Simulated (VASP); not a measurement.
# Driving VASP from ASE on TaSb2

Do ASE scripts that read TaSb2 from different structure formats give one answer, and do several routes find one equilibrium volume? All runs use PBEsol. Left out of this account: 1 further run (fields: a reference on another mesh). The start is a computed cell from the Materials Project.

Calculated with VASP 6.6.1; PBEsol; plane waves and PAW (Ta_pv, Sb).

## Step 1: Set-up

Symmetry: C2/m, No. 12, monoclinic system. The conventional cell has a = 10.275 Å, b = 3.698 Å, c = 8.358 Å, α = 90.00°, β = 120.53°, γ = 90.00°. Ta has 8 Sb at 2.86 to 2.99 Å and 1 Ta at 3.11 Å nearest. Nearest to Sb lie 3 Sb at 2.79 to 3.06 Å and 3 Ta at 2.86 to 2.91 Å. Nearest to Sb lie 5 Ta at 2.92 to 2.99 Å. Farther neighbours are not listed.

## Step 2: A single point (PBEsol, through ASE)

A single point through ASE, with the structure read from a POSCAR.

The input, run.py:

```python
import numpy as np
from ase.calculators.vasp import Vasp
from ase.io import read
from ase.dft.bandgap import bandgap

atoms = read('structure.vasp')

calc = Vasp(
    xc='pbesol',
    pp='PBE',
    prec='Accurate',
    encut=400,
    ediff=1e-06,
    nelm=100,
    ismear=-1,
    sigma=0.05,
    lreal=False,
    algo='Normal',
    nbands=27,
    lasph=True,
    lorbit=11,
    lwave=False,
    lcharg=False,
    kpar=4,
    isif=2,
    pp_version='64',
    setups={'Ta': '_pv', 'Sb': ''},
    kpts=(9, 9, 9),
    gamma=True,
    txt='vasp.out',
)
atoms.calc = calc

print("energy (eV):", round(atoms.get_potential_energy(), 6))
print("Fermi level (eV):", round(calc.get_fermi_level(), 4))
print("forces (eV/A):")
print(np.round(atoms.get_forces(), 4))
print("stress (GPa, Voigt, tension positive):", np.round(atoms.get_stress() * 160.21766, 3))
gap, p1, p2 = bandgap(calc, direct=False)
print("gap on the mesh (eV):", round(gap, 4))
```

The input, structure.vasp:

```
TaSb2
1.0
    0.0000000000     -3.6977571560      0.0000000000
   -5.1376696421      1.8488785780      0.0000000000
   -0.8919762115      1.8488785780     -7.1993285779
Ta Sb
2 4
Direct
    0.1511431200      0.1132962200      0.1889900200
    0.8488568800      0.8867037800      0.8110099800
    0.8517157700      0.2387315000      0.4647000400
    0.1482842200      0.7612684800      0.5352999600
    0.5953827800      0.3010769700      0.8896885900
    0.4046172200      0.6989230300      0.1103114100
```

The projector-augmented-wave data sets are Ta_pv and Sb (PBE family, release 64).

Command:

```sh
> export ASE_VASP_COMMAND="mpirun -np 4 vasp_std"
> python run.py
```

The log of the run:

```text
energy (eV): -44.497928
Fermi level (eV): 8.221
forces (eV/A):
[[ 0.0673  0.      0.0519]
 [-0.0673 -0.     -0.0519]
 [ 0.1083 -0.     -0.0227]
 [-0.1083  0.      0.0227]
 [-0.005   0.      0.0732]
 [ 0.005  -0.     -0.0732]]
stress (GPa, Voigt, tension positive): [ 2.316  3.443  2.933 -0.    -0.15  -0.   ]
gap on the mesh (eV): 0.0
```

Run time: 87 s. Hardware: 4 MPI ranks of Intel Xeon Platinum 8124M at 3.00GHz (Skylake/Cascade Lake), shared host; peak memory 2.1 GiB; 5.3 min of CPU time.

Lines that name or quote the potential files are left out of all logs, and their timing lines are given in words.

The INCAR that ASE wrote:

```
ENCUT = 400.000000
SIGMA = 0.050000
EDIFF = 1.00e-06
ALGO = Normal
GGA = PS
PREC = Accurate
ISIF = 2
ISMEAR = -1
KPAR = 4
LORBIT = 11
NBANDS = 27
NELM = 100
LASPH = .TRUE.
LCHARG = .FALSE.
LWAVE = .FALSE.
LREAL = .FALSE.
```

ASE turned this into the KPOINTS:

```
KPOINTS created by Atomic Simulation Environment
0
Gamma
9 9 9
0 0 0
```

vasp.out:

```text
[banner, memory and clock lines left out]
running    4 mpi-ranks, on    1 nodes
 distrk:  each k-point on    1 cores,    4 groups
 distr:  one band on    1 cores,    1 groups

 POSCAR found type information on POSCAR TaSb
 POSCAR found :  2 types and       6 ions
|                                                                             |
|               ----> ADVICE to this user running VASP <----                  |
|                                                                             |
|     You enforced a specific xc type in the INCAR file but a different       |
|     [... a line on the potential file left out ...]
|     I HOPE YOU KNOW WHAT YOU ARE DOING!                                     |
|                                                                             |

 LDA part: xc-table for (Slater+PW92), standard interpolation
 POSCAR, INCAR and KPOINTS ok, starting setup
 FFT: planning ... GRIDC
 FFT: planning ... GRID_SOFT
 FFT: planning ... GRID
 WAVECAR not read
 entering main loop
       N       E                     dE             d eps       ncg     rms          rms(c)
DAV:   1     0.259189938955E+03    0.25919E+03   -0.16759E+04 12462   0.112E+03
DAV:   2    -0.299822123524E+02   -0.28917E+03   -0.28401E+03 13121   0.285E+02
DAV:   3    -0.455206026559E+02   -0.15538E+02   -0.15261E+02 14031   0.613E+01
DAV:   4    -0.458565430334E+02   -0.33594E+00   -0.33416E+00 14177   0.908E+00
DAV:   5    -0.458625163119E+02   -0.59733E-02   -0.59638E-02 14565   0.134E+00    0.176E+01
DAV:   6    -0.447521216722E+02    0.11104E+01   -0.52764E+00 14075   0.108E+01    0.776E+00
DAV:   7    -0.445459669331E+02    0.20615E+00   -0.98217E-01 13981   0.394E+00    0.357E+00
DAV:   8    -0.445029460400E+02    0.43021E-01   -0.18732E-01 14113   0.237E+00    0.484E-01
DAV:   9    -0.445018247064E+02    0.11213E-02   -0.13265E-02 15159   0.530E-01    0.223E-01
DAV:  10    -0.445014667664E+02    0.35794E-03   -0.24615E-03 14113   0.270E-01    0.597E-02
DAV:  11    -0.445014711427E+02   -0.43763E-05   -0.26629E-04 14060   0.757E-02    0.204E-02
DAV:  12    -0.445014721241E+02   -0.98140E-06   -0.40803E-05 14004   0.306E-02    0.658E-03
DAV:  13    -0.445014711365E+02    0.98758E-06   -0.23833E-06  9978   0.857E-03
   1 F= -.44501471E+02 E0= -.44497928E+02  d E =-.708578E-02
```

OUTCAR, selected parts (step 2):

```text
ion  position               nearest neighbor table
   1  0.151  0.113  0.189-   3 2.86   3 2.86   4 2.91   5 2.92   5 2.92   6 2.93   6 2.93   6 2.99
                             2 3.11
   2  0.849  0.887  0.811-   4 2.86   4 2.86   3 2.91   6 2.92   6 2.92   5 2.93   5 2.93   5 2.99
                             1 3.11
   3  0.852  0.239  0.465-   4 2.79   1 2.86   1 2.86   2 2.91   4 3.06   4 3.06   5 3.64   5 3.64
                             6 3.76   6 3.76
   4  0.148  0.761  0.535-   3 2.79   2 2.86   2 2.86   1 2.91   3 3.06   3 3.06   6 3.64   6 3.64
                             5 3.76   5 3.76
   5  0.595  0.301  0.890-   1 2.92   1 2.92   2 2.93   2 2.93   2 2.99   6 3.30   6 3.31   6 3.31
                             3 3.64   3 3.64   4 3.76   4 3.76
   6  0.405  0.699  0.110-   2 2.92   2 2.92   1 2.93   1 2.93   1 2.99   5 3.30   5 3.31   5 3.31
                             4 3.64   4 3.64   3 3.76   3 3.76

  LATTYP: Found a base centered monoclinic cell.
 ALAT       =    10.2753392842
 B/A-ratio  =     0.3598671590
 C/A-ratio  =     0.8134042678
 COS(beta)  =    -0.5079792987

 Subroutine GETGRP returns: Found  4 space group operations
 (whereof  4 operations were pure point group operations)

The static configuration has the point symmetry C_2h.

 Found    205 irreducible k-points:

   k-points           NKPTS =    205   k-points in BZ     NKDIM =    205   number of bands    NBANDS=     27

   dimension x,y,z NGX =    24 NGY =   36 NGZ =   50
   dimension x,y,z NGXF=    48 NGYF=   72 NGZF=  100

   ENCUT  =  400.0 eV  29.40 Ry    5.42 a.u.   6.03  8.90 12.21*2*pi/ulx,y,z

   NELECT =      42.0000    total number of electrons

 k-points in reciprocal lattice and weights: KPOINTS created by Atomic Simulation Env
   0.00000000  0.00000000  0.00000000       0.001
   0.11111111  0.00000000  0.00000000       0.005
   0.22222222  0.00000000  0.00000000       0.005
   0.33333333  0.00000000  0.00000000       0.005
   0.44444444  0.00000000  0.00000000       0.005
   0.00000000  0.11111111  0.00000000       0.003
   0.11111111  0.11111111  0.00000000       0.005
   0.22222222  0.11111111 -0.00000000       0.005
   0.33333333  0.11111111  0.00000000       0.005
[...]
0.00000000 -0.22222222  0.44444444       0.003
   0.00000000 -0.11111111  0.44444444       0.003

 average (electrostatic) potential at core
       1 -34.6022       2 -34.6022       3 -84.1764       4 -84.1764       5 -84.0152
       6 -84.0152

 E-fermi :   8.2210

 k-point     1 :       0.0000    0.0000    0.0000
  band No.  band energies     occupation
    ...
     17       6.4285      2.00000
     18       6.6522      2.00000
     19       7.2425      2.00000
     20       7.2590      2.00000
     21       7.6948      1.99995
     22       8.8004      0.00002
     23       9.5155      0.00000
     24      10.2315      0.00000
     25      10.5173      0.00000
     26      10.9030      0.00000
    ...

 k-point     2 :       0.1111    0.0000    0.0000
  band No.  band energies     occupation
    ...
     17       6.3497      2.00000
     18       6.5941      2.00000
     19       6.8244      2.00000
     20       7.0974      2.00000
     21       7.6671      1.99997
     22       9.0215      0.00000
     23       9.6562      0.00000
     24       9.8743      0.00000
     25      10.2891      0.00000
     26      10.6691      0.00000
    ...

 k-point     3 :       0.2222    0.0000    0.0000
  band No.  band energies     occupation
    ...
     17       6.0362      2.00000
     18       6.1564      2.00000
     19       6.6762      2.00000
     20       6.9853      2.00000
     21       7.4246      2.00000
     22       8.9971      0.00000
     23       9.3304      0.00000
     24       9.9962      0.00000
     25      10.3241      0.00000
     26      10.5092      0.00000
    ...

  Total       -1.9769813     -2.9390358     -2.5039117      0.0000000      0.0000000      0.1283353
  in kB      -23.1588288    -34.4285629    -29.3314161      0.0000000      0.0000000      1.5033503
  external PRESSURE =     -28.9729359 kB  Pullay stress =       0.0000000 kB

  energy-cutoff  :      400.00
  volume of cell :      136.77
      direct lattice vectors                 reciprocal lattice vectors
     0.000000000 -3.697757156  0.000000000    -0.097320387 -0.270434200 -0.057393203
    -5.137669642  1.848878578  0.000000000    -0.194640775  0.000000000  0.024115435
    -0.891976211  1.848878578 -7.199328578     0.000000000  0.000000000 -0.138901842

 POSITION                                       TOTAL-FORCE (eV/Angst)
 -----------------------------------------------------------------------------------
     -0.75065      0.00000     -1.36060         0.067285      0.000000      0.051851
     -5.27899      0.00000     -5.83873        -0.067285     -0.000000     -0.051851
     -1.64102     -1.84888     -3.34553         0.108289     -0.000000     -0.022732
     -4.38862      1.84888     -3.85380        -0.108289      0.000000      0.022732
     -2.34042     -0.00000     -6.40516        -0.005019      0.000000      0.073203
     -3.68923      0.00000     -0.79417         0.005019     -0.000000     -0.073203
 -----------------------------------------------------------------------------------
    total drift:                               -0.000014     -0.000000      0.000000

  FREE ENERGIE OF THE ION-ELECTRON SYSTEM (eV)
  ---------------------------------------------------
  free  energy   TOTEN  =       -44.5014711365 eV

  energy  without entropy=      -44.4943853531  energy(sigma->0) =      -44.49792824

 total charge
# of ion       s       p       d       tot
------------------------------------------
    1        0.279   6.127   2.373   8.779
    2        0.279   6.127   2.373   8.779
    3        1.144   1.284   0.058   2.486
    4        1.144   1.284   0.058   2.486
    5        1.129   1.289   0.053   2.472
    6        1.129   1.289   0.053   2.472
--------------------------------------------------
tot          5.104  17.400   4.970  27.474

[... 3 further parts left out ...]
```

The PAW data sets were made with PBE, which is usual practice but a small mismatch for other functionals. At this level the cell is under a tension of 2.9 GPa, so at these settings it is away from equilibrium.

Numbers from this step:

```yaml
scf_cycles: 13
electrons: 42
bands: 27
irreducible_k_points: 205
symmetry_operations: 4
free_energy_toten: -44.50 eV
energy_at_zero_smearing: -44.50 eV
fermi_energy: 8.221 eV
pressure: -2.897 GPa
metallic: yes
```

Force by atom:

```tsv
atom	x (eV/Å)	y (eV/Å)	z (eV/Å)	size
Ta1	0.067	0.000	0.052	0.085
Ta2	-0.067	0.000	-0.052	0.085
Sb3	0.108	0.000	-0.023	0.111
Sb4	-0.108	0.000	0.023	0.111
Sb5	-0.005	0.000	0.073	0.073
Sb6	0.005	0.000	-0.073	0.073
```

The pressure is -2.90 GPa and the largest force 0.111 eV/Å, so the cell is not at a minimum at these settings.

[end of part 1 of 4]

[Lines on the potential files, build, host, timing and source positions are cut from VASP's logs without a mark.]

[Logs are printed without paths, hosts, clocks, repeated set-up lines and the standing remarks that a program may print on its own settings, such as how far it seeks lower states.]

[Hosts, paths, dates, database ids (printed as entryN), source tags and the programs' standing remarks are cut or masked in the printed files.]

[A measured line is paired with the nearest computed mode of its activity, which favours agreement.]

[In band tables of VASP the shares of atoms and orbitals are scaled to a sum of 1 inside the atoms' spheres.]
